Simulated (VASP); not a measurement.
# LaS (Fm-3m) in VASP: notebook

Runs on LaS. Level: PBEsol. Tasks: relaxation of cell and atoms.

All numbers are computed with VASP 6.6.1; they aren't measurements. Logs are shortened: lines on timing, memory, paths and dates and some standing lists are left out, and cuts for length are marked.

**1. The cell of the first run**

Symmetry: Fm-3m, No. 225, cubic system. The conventional cell has a = 5.850 Å, b = 5.850 Å, c = 5.850 Å, α = 90.00°, β = 90.00°, γ = 90.00°. Within 3.9 Å of La (site symmetry m-3m) lie 6 S at 2.92 Å. Within 3.9 Å of S (site symmetry m-3m) lie 6 La at 2.92 Å.

**2. Relaxation of cell and atoms, PBEsol, target pressure 15 GPa, at which the enthalpy is minimised**

Input file INCAR:

```
PREC = Accurate
ENCUT = 500
EDIFF = 1E-7
ISMEAR = -1
SIGMA = 0.05
LREAL = False
LASPH = True
NELM = 200
ALGO = Normal
ISIF = 3
LWAVE = False
LCHARG = False
GGA = PS
IBRION = 2
NSW = 80
EDIFFG = -0.03
PSTRESS = 150.0
GGA_COMPAT = False
NELMIN = 4
LMAXMIX = 6
```

Input file KPOINTS:

```
Automatic mesh
0
Gamma
  7 7 7
```

Input file POSCAR:

```
LaS
1.0
    0.0000000000      2.9250000000      2.9250000000
    2.9250000000      0.0000000000      2.9250000000
    2.9250000000      2.9250000000      0.0000000000
La S
1 1
Direct
    0.0000000000      0.0000000000      0.0000000000
    0.5000000000      0.5000000000      0.5000000000
```

Potentials or basis: VASP PAW PBE potentials, release 64 (La, S).

Launch:

```console
> cat potpaw_PBE.64/La/POTCAR potpaw_PBE.64/S/POTCAR > POTCAR
> mpirun -np 1 vasp_std > vasp.out
```

OUTCAR:

```text
PREC = Accurate
   ENCUT = 500
   EDIFF = 1E-7
   ISMEAR = -1
   LREAL = False
   LASPH = True
   NELM = 200
   ISIF = 3
   GGA = PS
   IBRION = 2
   NSW = 80
   EDIFFG = -0.03
   PSTRESS = 150.0
   NELMIN = 4

 ion  position               nearest neighbor table
   1  0.000  0.000  0.000-   2 2.92   2 2.92   2 2.92   2 2.92   2 2.92   2 2.92
   2  0.500  0.500  0.500-   1 2.92   1 2.92   1 2.92   1 2.92   1 2.92   1 2.92

  LATTYP: Found a face centered cubic cell.
 ALAT       =     5.8500000000

  Lattice vectors:

 A1 = (   0.0000000000,   2.9250000000,   2.9250000000)
 A2 = (   2.9250000000,   0.0000000000,   2.9250000000)
 A3 = (   2.9250000000,   2.9250000000,   0.0000000000)

Analysis of symmetry for initial positions (statically):
=====================================================================
 Subroutine PRICEL returns:
 Original cell was already a primitive cell.

 Routine SETGRP: Setting up the symmetry group for a
 face centered cubic supercell.

 Subroutine GETGRP returns: Found 48 space group operations
 (whereof 48 operations were pure point group operations)
 out of a pool of 48 trial point group operations.

The static configuration has the point symmetry O_h .

Analysis of symmetry for dynamics (positions and initial velocities):
=====================================================================
 Subroutine PRICEL returns:
 Original cell was already a primitive cell.

 Routine SETGRP: Setting up the symmetry group for a
 face centered cubic supercell.

 Subroutine GETGRP returns: Found 48 space group operations
 (whereof 48 operations were pure point group operations)
 out of a pool of 48 trial point group operations.

The dynamic configuration has the point symmetry O_h .

 Subroutine INISYM returns: Found 48 space group operations
 (whereof 48 operations are pure point group operations),
 and found     1 'primitive' translations

----------------------------------------------------------------------------------------

                                     Primitive cell

  volume of cell :      50.0504

  direct lattice vectors                    reciprocal lattice vectors
     0.000000000  2.925000000  2.925000000    -0.170940171  0.170940171  0.170940171
     2.925000000  0.000000000  2.925000000     0.170940171 -0.170940171  0.170940171
     2.925000000  2.925000000  0.000000000     0.170940171  0.170940171 -0.170940171

  length of vectors
     4.136574670  4.136574670  4.136574670     0.296077061  0.296077061  0.296077061

  position of ions in fractional coordinates (direct lattice)
     0.000000000  0.000000000  0.000000000
     0.500000000  0.500000000  0.500000000

  ion indices of the primitive-cell ions
   primitive index   ion index
                 1           1
                 2           2

----------------------------------------------------------------------------------------

 KPOINTS: Automatic mesh

Automatic generation of k-mesh.
 Grid dimensions read from file:
 generate k-points for:    7    7    7

 Generating k-lattice:

  Cartesian coordinates                     Fractional coordinates (reciprocal lattice)
    -0.024420024  0.024420024  0.024420024     0.142857143  0.000000000  0.000000000
     0.024420024 -0.024420024  0.024420024     0.000000000  0.142857143  0.000000000
     0.024420024  0.024420024 -0.024420024     0.000000000  0.000000000  0.142857143

  Length of vectors
     0.042296723  0.042296723  0.042296723

  Shift w.r.t. Gamma in fractional coordinates (k-lattice)
     0.000000000  0.000000000  0.000000000

 Subroutine IBZKPT returns following result:
 ===========================================

 Found     20 irreducible k-points:

 Following reciprocal coordinates:
            Coordinates               Weight
  0.000000  0.000000  0.000000      1.000000
  0.142857  0.000000  0.000000      8.000000
  0.285714  0.000000  0.000000      8.000000
  0.428571  0.000000  0.000000      8.000000
  0.142857  0.142857  0.000000      6.000000
  0.285714  0.142857  0.000000     24.000000
[... 12 lines left out ...]
 -0.428571  0.428571  0.142857     24.000000
 -0.285714  0.428571  0.142857     24.000000
   k-points           NKPTS =     20   k-points in BZ     NKDIM =     20   number of bands    NBANDS=     12
   number of dos      NEDOS =    301   number of ions     NIONS =      2
   total plane-waves  NPLWV =  27000
   dimension x,y,z NGX =    30 NGY =   30 NGZ =   30
   dimension x,y,z NGXF=    60 NGYF=   60 NGZF=   60
   ions per type =               1   1
   NGX,Y,Z   is equivalent  to a cutoff of  12.06, 12.06, 12.06 a.u.
   NGXF,Y,Z  is equivalent  to a cutoff of  24.11, 24.11, 24.11 a.u.
 SYSTEM =  unknown system
   PREC   = accura    normal or accurate (medium, high low for compatibility)
   ISTART =      0    job   : 0-new  1-cont  2-samecut
   ICHARG =      2    charge: 1-file 2-atom 10-const
   ISPIN  =      1    spin polarized calculation?
   LNONCOLLINEAR =      F non collinear calculations
   LSORBIT =      F    spin-orbit coupling
   LASPH  =      T    aspherical Exc in radial PAW
   ENCUT  =  500.0 eV  36.75 Ry    6.06 a.u.   7.54  7.54  7.54*2*pi/ulx,y,z
   NELM   =    200;   NELMIN=  4; NELMDL= -5     # of ELM steps
   EDIFF  = 0.1E-06   stopping-criterion for ELM
   LREAL  =      F    real-space projection
   EDIFFG = -.3E-01   stopping-criterion for IOM
   NSW    =     80    number of steps for IOM
   IBRION =      2    ionic relax: 0-MD 1-quasi-New 2-CG
   NFREE  =      1    steps in history (QN), initial steepest desc. (CG)
   ISIF   =      3    stress and relaxation
   ISYM   =      2    0-nonsym 1-usesym 2-fastsym
   POTIM  = 0.5000    time-step for ionic-motion
   TEBEG  =    0.0;   TEEND  =   0.0 temperature during run
   PSTRESS=  150.0 pullay stress
   NELECT =      17.0000    total number of electrons
   NUPDOWN=      -1.0000    fix difference up-down
   EMIN   =  10.00;   EMAX   =-10.00  energy-range for DOS
   EFERMI =   0.00;   METHOD = LEGACY
   ISMEAR =    -1;   SIGMA  =   0.05  broadening in eV -4-tet -1-fermi 0-gaus
   EFERMI_NEDOS =   21; number of points for ismear=-14 and -15
   IALGO  =     38    algorithm
   IMIX   =      4    mixing-type and parameters
     AMIX     =   0.40;   BMIX     =  1.00
     AMIX_MAG =   1.60;   BMIX_MAG =  1.00
  volume/ion in A,a.u.               =      25.03       168.88
  Fermi-wavevector in a.u.,A,eV,Ry     =   1.142234  2.158510 17.751516  1.304700
  Thomas-Fermi vector in A             =   2.278933
   LORBIT       =      0    0 simple, 1 ext, 2 COOP (PROOUT), +10 PAW based schemes
   GGA     = PS    functional components
   LHFCALC =     F    Hartree Fock is set to
   AEXX    =    0.0000 exact exchange contribution
   IVDW    =     0    specifies the selected vdW correction
   LEPSILON=     F    determine dielectric tensor
   LRPA    =     F    only Hartree local field effects (RPA)
 conjugate gradient relaxation of ions
 non-spin polarized calculation
  energy-cutoff  :      500.00
  volume of cell :       50.05
 maximum number of plane-waves:      1283
 NGX is ok and might be reduce to    30
   NGX = 15   NGY = 15   NGZ = 15

--------------------------------------- Ionic step        1  -------------------------------------------

 number of electron      16.9999998 magnetization

 Free energy of the ion-electron system (eV)
  ---------------------------------------------------
  ext. energy  EPLUGINS =         0.00000000
  ---------------------------------------------------
  free energy    TOTEN  =       -14.18584820 eV

  energy without entropy =      -14.17286217  energy(sigma->0) =      -14.17935519

 E-fermi :   8.8874     XC(G=0): -10.2500

 val. band max:        8.8615814953   @ k =  -0.1429   0.1429   0.0000
 cond. band min:       8.9126390071   @ k =   0.1429   0.0000   0.0000
 fundamental gap:      0.0510575118
 Fermi energy:         8.8874147696

 k-point     1 :       0.0000    0.0000    0.0000
  band No.  band energies     occupation
      1     -24.2079      2.00000
      2      -7.7208      2.00000
      3      -7.7208      2.00000
      4      -7.7208      2.00000
      5      -5.0693      2.00000
      6       5.5677      2.00000
      7       5.5677      2.00000
      8       5.5677      2.00000
      9       8.9671      0.33747
     10       8.9671      0.33747
     11       8.9671      0.33747
     12       9.9610      0.00000

 k-point     2 :       0.1429    0.0000    0.0000
  band No.  band energies     occupation
      1     -24.1932      2.00000
      2      -8.0389      2.00000
      3      -7.7321      2.00000
      4      -7.7321      2.00000
      5      -4.7025      2.00000
      6       4.9189      2.00000
      7       5.1756      2.00000
      8       5.1756      2.00000
      9       8.9126      0.75297
     10       9.2580      0.00121
     11       9.2580      0.00121
     12      10.3733      0.00000
[... 411 lines left out ...]
  FREE ENERGIE OF THE ION-ELECTRON SYSTEM (eV)
  ---------------------------------------------------
  free  energy   TOTEN  =       -13.9632925333 eV

  energy  without entropy=      -13.9522090965  energy(sigma->0) =      -13.95775081

  enthalpy is  TOTEN    =        -9.9147543971 eV   P V=        4.0485381362

--------------------------------------- Ionic step        5  -------------------------------------------

 number of electron      16.9999999 magnetization

 Free energy of the ion-electron system (eV)
  ---------------------------------------------------
  ext. energy  EPLUGINS =         0.00000000
  ---------------------------------------------------
  free energy    TOTEN  =       -13.95096539 eV

  energy without entropy =      -13.93992721  energy(sigma->0) =      -13.94544630

 E-fermi :  10.4086     XC(G=0): -10.9281

 val. band max:       10.4034170160   @ k =   0.1429   0.0000   0.0000
 cond. band min:      10.4383030809   @ k =   0.0000   0.0000   0.0000
 fundamental gap:      0.0348860650
 Fermi energy:        10.4086474189

 k-point     1 :       0.0000    0.0000    0.0000
  band No.  band energies     occupation
      1     -22.1893      2.00000
      2      -5.6318      2.00000
      3      -5.6318      2.00000
      4      -5.6318      2.00000
      5      -3.7071      2.00000
      6       7.1331      2.00000
      7       7.1331      2.00000
      8       7.1331      2.00000
      9      10.4383      0.71184
     10      10.4383      0.71184
     11      10.4383      0.71184
     12      11.6194      0.00000

 k-point     2 :       0.1429    0.0000    0.0000
  band No.  band energies     occupation
      1     -22.1594      2.00000
      2      -6.2581      2.00000
      3      -5.6486      2.00000
      4      -5.6486      2.00000
      5      -3.0396      2.00000
      6       6.4131      2.00000
      7       6.6204      2.00000
      8       6.6204      2.00000
      9      10.4034      1.05226
     10      10.7913      0.00095
     11      10.7913      0.00095
     12      12.2360      0.00000
[... 290 lines left out ...]
 POSITION                                       TOTAL-FORCE (eV/Angst)
 -----------------------------------------------------------------------------------
      0.00000      0.00000      0.00000         0.000000     -0.000000      0.000000
      2.78301      2.78301      2.78301        -0.000000      0.000000     -0.000000
 -----------------------------------------------------------------------------------
    total drift:                               -0.000000      0.000000      0.000000

  FREE ENERGIE OF THE ION-ELECTRON SYSTEM (eV)
  ---------------------------------------------------
  free  energy   TOTEN  =       -13.9509653887 eV

  energy  without entropy=      -13.9399272094  energy(sigma->0) =      -13.94544630

  enthalpy is  TOTEN    =        -9.9149504956 eV   P V=        4.0360148931

 reached required accuracy - stopping structural energy minimisation
```

Run time: 44 s. Hardware: 1 thread of Intel Xeon 6975P-C (Granite Rapids), shared host; peak memory 0.19 GiB.

What came out:

```
Free energy                                                : -13.9510 eV
Relaxed volume                                             : 21.55 Å³/atom
Relaxed cell                                               : a = 3.936 Å, b = 3.936 Å, c = 3.936 Å, α = 60.00°, β = 60.00°, γ = 60.00°
Space group after relaxing (to 0.1 Å)                      : Fm-3m (No. 225)
Energy change on relaxing (the run minimises the enthalpy) : +117.4 meV/atom
Ionic steps                                                : 5
Pressure after relaxing                                    : 15.0 GPa
Band gap on the k mesh                                     : zero (an odd number of electrons rules out a gap without spin polarisation)
```

Step by step:
```tsv
step	energy change (eV)	largest force (eV/Å)	pressure (GPa)	volume (Å³)
1	0.0000	0.0000	-1.98	50.05
2	2.8083	0.0000	80.71	33.20
3	0.1877	0.0000	13.16	43.65
4	0.2226	0.0000	14.53	43.24
5	0.2349	0.0000	15.00	43.11
```

Final structure:
```
La S
1.0
     0.00000    2.78301    2.78301
     2.78301    0.00000    2.78301
     2.78301    2.78301    0.00000
La S
1 1
Direct
  0.00000 0.00000 0.00000
  0.50000 0.50000 0.50000
```

Levels at points of the mesh, in eV from the Fermi level:
```
           k point  band 7  band 8  band 9  band 10  band 11  band 12
(0.00, 0.00, 0.00)   -3.28   -3.28    0.03     0.03     0.03     1.21
```

Caveat: the cell is relaxed towards a set pressure, so the run minimises the enthalpy, not the energy; the PAW data sets were made with another functional, which shifts forces and pressure a little; spin-orbit coupling is left out, which moves the levels of the heavy elements.

**3. Relaxation of cell and atoms, PBEsol, target pressure 30 GPa, at which the enthalpy is minimised**

Input file INCAR:

```
SYSTEM = LaS
PREC = Accurate
ENCUT = 500
EDIFF = 1E-7
ISMEAR = -1
SIGMA = 0.05
LREAL = .False.
LASPH = .True.
NELM = 200
ALGO = Normal
ISIF = 3
LWAVE = .False.
LCHARG = .False.
GGA = PS
IBRION = 2
NSW = 80
EDIFFG = -0.03
PSTRESS = 300.0
GGA_COMPAT = .False.
NELMIN = 4
LMAXMIX = 6
```

Input file KPOINTS:

```
Automatic mesh
0
Gamma
  7 7 7
  0 0 0
```

POSCAR is that of step 2.

Potentials or basis: VASP PAW PBE potentials, release 64 (La, S).

Launch:

```console
> cat potpaw_PBE.64/La/POTCAR potpaw_PBE.64/S/POTCAR > POTCAR
> mpirun -np 1 vasp_std > vasp.out
```

It took 53 s on 1 thread of Intel Xeon 6975P-C (Granite Rapids), shared host; peak memory 0.19 GiB.

It converged, with:

| Item | Value |
| --- | --- |
| Free energy | -13.4679 eV |
| Relaxed volume | 19.80 Å³/atom |
| Relaxed cell | a = 3.826 Å, b = 3.826 Å, c = 3.826 Å, α = 60.00°, β = 60.00°, γ = 60.00° |
| Space group after relaxing (to 0.1 Å) | Fm-3m (No. 225) |
| Energy change on relaxing (the run minimises the enthalpy) | +359.0 meV/atom |
| Ionic steps | 5 |
| Pressure after relaxing | 30.2 GPa |
| Band gap on the k mesh | zero (an odd number of electrons rules out a gap without spin polarisation) |

Step by step:
```csv
step,energy change (eV),largest force (eV/Å),pressure (GPa),volume (Å³)
1,0.0000,0.0000,-1.98,50.05
2,14.7675,0.0000,290.11,21.89
3,0.2666,0.0000,16.18,42.78
4,0.5765,0.0000,26.14,40.41
5,0.7179,0.0000,30.19,39.61
```

Final structure:
```xyz
2
Lattice="0.0000 2.7055 2.7055 2.7055 0.0000 2.7055 2.7055 2.7055 0.0000" Properties=species:S:1:pos:R:3 pbc="T T T"
La    0.0000    0.0000    0.0000
S     2.7055    2.7055    2.7055
```

Levels at points of the mesh, in eV from the Fermi level:
```csv
k point,band 7,band 8,band 9,band 10,band 11,band 12
"(0.00, 0.00, 0.00)",-3.20,-3.20,0.00,0.00,0.00,1.31
```

Caveat: the cell is relaxed towards a set pressure, so the run minimises the enthalpy, not the energy; the volume moved by over 15 % at a fixed basis, so the end points are rough; the PAW data sets were made with another functional, which shifts forces and pressure a little; spin-orbit coupling is left out, which moves the levels of the heavy elements.

(Continued in part 2 of 2.)
